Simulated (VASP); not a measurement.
# LuTl3 (Pm-3m) in VASP: single point with r2SCAN

Aim: the single point of LuTl3 with r2SCAN.

Program: VASP 6.6.1. These are calculated values, not measurements. Logs are shortened: lines on timing, memory, paths and dates and some standing lists are left out, and cuts for length are marked.

## Step 1: The cell of the first run

It takes space group Pm-3m (No. 221, cubic). Conventional cell: a = 4.695 Å, b = 4.695 Å, c = 4.695 Å, α = 90.00°, β = 90.00°, γ = 90.00°. Lu (site symmetry m-3m) has 12 Tl at 3.32 Å within 4.4 Å. Tl (site symmetry 4/mmm) has 4 Lu at 3.32 Å and 8 Tl at 3.32 Å within 4.4 Å.

## Step 2: Single point, r2SCAN

POSCAR

```
LuTl3
1.0
    4.6945363274      0.0000000000      0.0000000000
    0.0000000000      4.6945363274      0.0000000000
    0.0000000000      0.0000000000      4.6945363274
Lu Tl
1 3
Direct
    0.0000000000      0.0000000000      0.0000000000
    0.0000000000      0.5000000000      0.5000000000
    0.5000000000      0.5000000000      0.0000000000
    0.5000000000      0.0000000000      0.5000000000
```

INCAR.step1

```
SYSTEM = LuTl3
PREC = Accurate
ENCUT = 520
ISMEAR = 0
SIGMA = 0.1
LREAL = .False.
LASPH = .True.
NELM = 80
NBANDS = 40
GGA = PE
ALGO = Normal
EDIFF = 1E-4
LWAVE = .True.
LCHARG = .False.
```

INCAR.step2

```
SYSTEM = LuTl3
PREC = Accurate
ENCUT = 520
EDIFF = 1E-7
ISMEAR = 0
SIGMA = 0.1
LREAL = .False.
LASPH = .True.
NELM = 80
ALGO = Normal
ISIF = 2
LWAVE = .False.
LCHARG = .True.
METAGGA = R2SCAN
LMIXTAU = .True.
LELF = .True.
LVHAR = .True.
NBANDS = 40
ISTART = 1
```

KPOINTS

```
regular mesh
0
Gamma
  10 10 10
  0 0 0
```

Potentials or basis: VASP PAW PBE potentials, release 64 (Lu, Tl_d).

Started as:

```
> cat potpaw_PBE.64/Lu/POTCAR potpaw_PBE.64/Tl_d/POTCAR > POTCAR
> cp INCAR.step1 INCAR
> mpirun -np 1 vasp_std > vasp.out
> cp INCAR.step2 INCAR
> mpirun -np 1 vasp_std > vasp.out
```

OUTCAR:

```text
SYSTEM = LuTl3
   PREC = Accurate
   ENCUT = 520
   EDIFF = 1E-7
   ISMEAR = 0
   LREAL = .False.
   LASPH = .True.
   NELM = 80
   ISIF = 2
   METAGGA = R2SCAN
   ISTART = 1

 ion  position               nearest neighbor table
   1  0.000  0.000  0.000-   2 3.32   3 3.32   4 3.32   2 3.32   4 3.32   2 3.32   3 3.32   2 3.32
                             3 3.32   4 3.32   4 3.32   3 3.32
   2  0.000  0.500  0.500-   1 3.32   3 3.32   4 3.32   1 3.32   3 3.32   1 3.32   4 3.32   1 3.32
                             3 3.32   4 3.32   3 3.32   4 3.32
   3  0.500  0.500  0.000-   1 3.32   2 3.32   4 3.32   2 3.32   4 3.32   1 3.32   4 3.32   4 3.32
                             1 3.32   2 3.32   2 3.32   1 3.32
   4  0.500  0.000  0.500-   1 3.32   2 3.32   3 3.32   1 3.32   3 3.32   2 3.32   3 3.32   3 3.32
                             1 3.32   2 3.32   1 3.32   2 3.32

  LATTYP: Found a simple cubic cell.
 ALAT       =     4.6945363274

  Lattice vectors:

 A1 = (   4.6945363274,   0.0000000000,   0.0000000000)
 A2 = (   0.0000000000,   4.6945363274,   0.0000000000)
 A3 = (   0.0000000000,   0.0000000000,   4.6945363274)

Analysis of symmetry for initial positions (statically):
=====================================================================
 Subroutine PRICEL returns:
 Original cell was already a primitive cell.

 Routine SETGRP: Setting up the symmetry group for a
 simple cubic supercell.

 Subroutine GETGRP returns: Found 48 space group operations
 (whereof 48 operations were pure point group operations)
 out of a pool of 48 trial point group operations.

The static configuration has the point symmetry O_h .

Analysis of symmetry for dynamics (positions and initial velocities):
=====================================================================
 Subroutine PRICEL returns:
 Original cell was already a primitive cell.

 Routine SETGRP: Setting up the symmetry group for a
 simple cubic supercell.

 Subroutine GETGRP returns: Found 48 space group operations
 (whereof 48 operations were pure point group operations)
 out of a pool of 48 trial point group operations.

The dynamic configuration has the point symmetry O_h .

 Subroutine INISYM returns: Found 48 space group operations
 (whereof 48 operations are pure point group operations),
 and found     1 'primitive' translations

----------------------------------------------------------------------------------------

                                     Primitive cell

  volume of cell :     103.4613

  direct lattice vectors                    reciprocal lattice vectors
     4.694536327  0.000000000  0.000000000     0.213013582  0.000000000  0.000000000
     0.000000000  4.694536327  0.000000000     0.000000000  0.213013582  0.000000000
     0.000000000  0.000000000  4.694536327     0.000000000  0.000000000  0.213013582

  length of vectors
     4.694536327  4.694536327  4.694536327     0.213013582  0.213013582  0.213013582

  position of ions in fractional coordinates (direct lattice)
     0.000000000  0.000000000  0.000000000
     0.000000000  0.500000000  0.500000000
     0.500000000  0.500000000  0.000000000
     0.500000000  0.000000000  0.500000000

  ion indices of the primitive-cell ions
   primitive index   ion index
                 1           1
                 2           2
                 3           3
                 4           4

----------------------------------------------------------------------------------------

 KPOINTS: regular mesh

Automatic generation of k-mesh.
 Grid dimensions read from file:
 generate k-points for:   10   10   10

 Generating k-lattice:

  Cartesian coordinates                     Fractional coordinates (reciprocal lattice)
     0.021301358  0.000000000  0.000000000     0.100000000  0.000000000  0.000000000
     0.000000000  0.021301358  0.000000000     0.000000000  0.100000000  0.000000000
     0.000000000  0.000000000  0.021301358     0.000000000  0.000000000  0.100000000

  Length of vectors
     0.021301358  0.021301358  0.021301358

  Shift w.r.t. Gamma in fractional coordinates (k-lattice)
     0.000000000  0.000000000  0.000000000

 Subroutine IBZKPT returns following result:
 ===========================================

 Found     56 irreducible k-points:

 Following reciprocal coordinates:
            Coordinates               Weight
  0.000000  0.000000  0.000000      1.000000
  0.100000  0.000000  0.000000      6.000000
  0.200000  0.000000  0.000000      6.000000
  0.300000  0.000000  0.000000      6.000000
  0.400000  0.000000  0.000000      6.000000
  0.500000  0.000000  0.000000      3.000000
[... 16 lines left out ...]
  0.200000  0.100000  0.100000     24.000000
  0.300000  0.100000  0.100000     24.000000
 [... further k-points ...]
   k-points           NKPTS =     56   k-points in BZ     NKDIM =     56   number of bands    NBANDS=     40
   number of dos      NEDOS =    301   number of ions     NIONS =      4
   total plane-waves  NPLWV =  46656
   dimension x,y,z NGX =    36 NGY =   36 NGZ =   36
   dimension x,y,z NGXF=    72 NGYF=   72 NGZF=   72
   ions per type =               1   3
   NGX,Y,Z   is equivalent  to a cutoff of  12.75, 12.75, 12.75 a.u.
   NGXF,Y,Z  is equivalent  to a cutoff of  25.50, 25.50, 25.50 a.u.
 SYSTEM =  LuTl3
   PREC   = accura    normal or accurate (medium, high low for compatibility)
   ISTART =      1    job   : 0-new  1-cont  2-samecut
   ICHARG =      0    charge: 1-file 2-atom 10-const
   ISPIN  =      1    spin polarized calculation?
   LNONCOLLINEAR =      F non collinear calculations
   LSORBIT =      F    spin-orbit coupling
   LASPH  =      T    aspherical Exc in radial PAW
   ENCUT  =  520.0 eV  38.22 Ry    6.18 a.u.   8.73  8.73  8.73*2*pi/ulx,y,z
   NELM   =     80;   NELMIN=  2; NELMDL=  0     # of ELM steps
   EDIFF  = 0.1E-06   stopping-criterion for ELM
   LREAL  =      F    real-space projection
   EDIFFG = 0.1E-05   stopping-criterion for IOM
   NSW    =      0    number of steps for IOM
   IBRION =     -1    ionic relax: 0-MD 1-quasi-New 2-CG
   NFREE  =      0    steps in history (QN), initial steepest desc. (CG)
   ISIF   =      2    stress and relaxation
   ISYM   =      2    0-nonsym 1-usesym 2-fastsym
   POTIM  = 0.5000    time-step for ionic-motion
   TEBEG  =    0.0;   TEEND  =   0.0 temperature during run
   PSTRESS=    0.0 pullay stress
   NELECT =      64.0000    total number of electrons
   NUPDOWN=      -1.0000    fix difference up-down
   EMIN   =  10.00;   EMAX   =-10.00  energy-range for DOS
   EFERMI =   0.00;   METHOD = LEGACY
   ISMEAR =     0;   SIGMA  =   0.10  broadening in eV -4-tet -1-fermi 0-gaus
   EFERMI_NEDOS =   21; number of points for ismear=-14 and -15
   IALGO  =     38    algorithm
   IMIX   =      4    mixing-type and parameters
     AMIX     =   0.40;   BMIX     =  1.00
     AMIX_MAG =   1.60;   BMIX_MAG =  1.00
  volume/ion in A,a.u.               =      25.87       174.55
  Fermi-wavevector in a.u.,A,eV,Ry     =   1.394897  2.635973 26.473365  1.945737
  Thomas-Fermi vector in A             =   2.518401
   LORBIT       =      0    0 simple, 1 ext, 2 COOP (PROOUT), +10 PAW based schemes
   METAGGA = R2SCAN    functional components
   LHFCALC =     F    Hartree Fock is set to
   AEXX    =    0.0000 exact exchange contribution
   IVDW    =     0    specifies the selected vdW correction
   LEPSILON=     F    determine dielectric tensor
   LRPA    =     F    only Hartree local field effects (RPA)
 non-spin polarized calculation
 Gauss-broadening in eV      SIGMA  =   0.10
  energy-cutoff  :      520.00
  volume of cell :      103.46
 maximum number of plane-waves:      2806
 NGX is ok and might be reduce to    36
   NGX = 17   NGY = 17   NGZ = 17

 number of electron      63.9999970 magnetization

 Free energy of the ion-electron system (eV)
  ---------------------------------------------------
  ext. energy  EPLUGINS =         0.00000000
  ---------------------------------------------------
  free energy    TOTEN  =      -198.28983788 eV

  energy without entropy =     -198.27757939  energy(sigma->0) =     -198.28370863

 E-fermi :   6.5079     XC(G=0): -11.7321

 val. band max:        6.4821045897   @ k =   0.4000   0.1000   0.1000
 cond. band min:       6.5114974712   @ k =   0.2000   0.2000   0.1000
 fundamental gap:      0.0293928815
 Fermi energy:         6.5079124195

 k-point     1 :       0.0000    0.0000    0.0000
  band No.  band energies     occupation
      1     -52.3421      2.00000
      2     -22.3330      2.00000
      3     -22.3330      2.00000
      4     -22.3330      2.00000
      5      -6.0630      2.00000
      6      -6.0336      2.00000
[... 32 lines left out ...]
     39      10.7685      0.00000
     40      10.7685      0.00000

 k-point     2 :       0.1000    0.0000    0.0000
  band No.  band energies     occupation
      1     -52.3421      2.00000
      2     -22.3342      2.00000
      3     -22.3331      2.00000
      4     -22.3331      2.00000
      5      -6.0439      2.00000
      6      -6.0275      2.00000
[... 32 lines left out ...]
     39      11.1166      0.00000
     40      11.1166      0.00000

 k-point     3 :       0.2000    0.0000    0.0000
  band No.  band energies     occupation
      1     -52.3421      2.00000
      2     -22.3374      2.00000
      3     -22.3332      2.00000
      4     -22.3332      2.00000
      5      -6.0106      2.00000
      6      -5.9901      2.00000
[... 32 lines left out ...]
     39      11.6302      0.00000
     40      11.6302      0.00000

 k-point     4 :       0.3000    0.0000    0.0000
  band No.  band energies     occupation
      1     -52.3421      2.00000
      2     -22.3413      2.00000
      3     -22.3333      2.00000
      4     -22.3333      2.00000
      5      -5.9882      2.00000
      6      -5.9125      2.00000
[... 32 lines left out ...]
     39      11.4945      0.00000
     40      11.4945      0.00000
[... 772 lines left out ...]
     39      11.0974      0.00000
     40      11.8355      0.00000

 k-point    23 :       0.2000    0.1000    0.1000
  band No.  band energies     occupation
      1     -52.3421      2.00000
      2     -22.3374      2.00000
      3     -22.3344      2.00000
      4     -22.3341      2.00000
      5      -5.9965      2.00000
      6      -5.9555      2.00000
[... 32 lines left out ...]
     39      11.2360      0.00000
     40      11.6221      0.00000

 k-point    24 :       0.3000    0.1000    0.1000
  band No.  band energies     occupation
      1     -52.3421      2.00000
      2     -22.3411      2.00000
      3     -22.3345      2.00000
      4     -22.3341      2.00000
      5      -5.9629      2.00000
      6      -5.8988      2.00000
[... 32 lines left out ...]
     39      11.6330      0.00000
     40      11.6935      0.00000

 [... further k-points ...]
[... 5 lines left out ...]
  --------------------------------------------------------------------------------------
  -------------------------------------------------------------------------------------
  Total        0.0811330      0.0811330      0.0811330      0.0000000     -0.0000000      0.0000000
  in kB        1.2564054      1.2564054      1.2564054      0.0000000     -0.0000000      0.0000000
  external PRESSURE =       1.2564054 kB  Pullay stress =       0.0000000 kB

 VOLUME and BASIS-vectors are now :
 -----------------------------------------------------------------------------
  energy-cutoff  :      520.00
  volume of cell :      103.46
      direct lattice vectors                 reciprocal lattice vectors
     4.694536327  0.000000000  0.000000000     0.213013582  0.000000000  0.000000000
     0.000000000  4.694536327  0.000000000     0.000000000  0.213013582  0.000000000
     0.000000000  0.000000000  4.694536327     0.000000000  0.000000000  0.213013582

 POSITION                                       TOTAL-FORCE (eV/Angst)
 -----------------------------------------------------------------------------------
      0.00000      0.00000      0.00000         0.000000      0.000000      0.000000
      0.00000      2.34727      2.34727         0.000000      0.000000      0.000000
      2.34727      2.34727      0.00000         0.000000      0.000000      0.000000
      2.34727      0.00000      2.34727         0.000000      0.000000      0.000000
 -----------------------------------------------------------------------------------
    total drift:                                0.000000      0.000000      0.000000

  FREE ENERGIE OF THE ION-ELECTRON SYSTEM (eV)
  ---------------------------------------------------
  free  energy   TOTEN  =      -198.2898378769 eV

  energy  without entropy=     -198.2775793918  energy(sigma->0) =     -198.28370863
```

Run time: 10 min. Hardware: 1 thread of Intel Xeon Platinum 8259CL at 2.50GHz (Skylake/Cascade Lake), shared host; peak memory 0.36 GiB.

What came out:

```
Free energy            : -198.2898 eV
Pressure               : 0.1 GPa
Band gap on the k mesh : zero (bands 32 and 33 overlap by 2.98 eV)
```

Levels at points of the mesh, in eV from the Fermi level:
```tsv
k point	band 28	band 29	band 30	band 31	band 32	band 33	band 34	band 35	band 36	band 37
(0.00, 0.00, 0.00)	-4.01	-4.01	-1.60	-1.60	-1.60	2.66	2.66	2.66	2.82	3.19
(0.50, 0.00, 0.00)	-6.02	-3.35	-1.14	-1.14	-0.55	0.77	1.70	1.70	2.60	3.26
(0.50, 0.50, 0.00)	-6.00	-6.00	-4.04	-0.03	-0.03	1.35	2.40	2.40	2.42	2.77
(0.50, 0.50, 0.50)	-6.03	-6.03	-3.35	-2.65	-2.65	-2.65	1.33	3.34	3.34	4.25
```

Caveat: the PAW data sets were made with another functional, which shifts forces and pressure a little; spin-orbit coupling is left out, which moves the levels of the heavy elements.
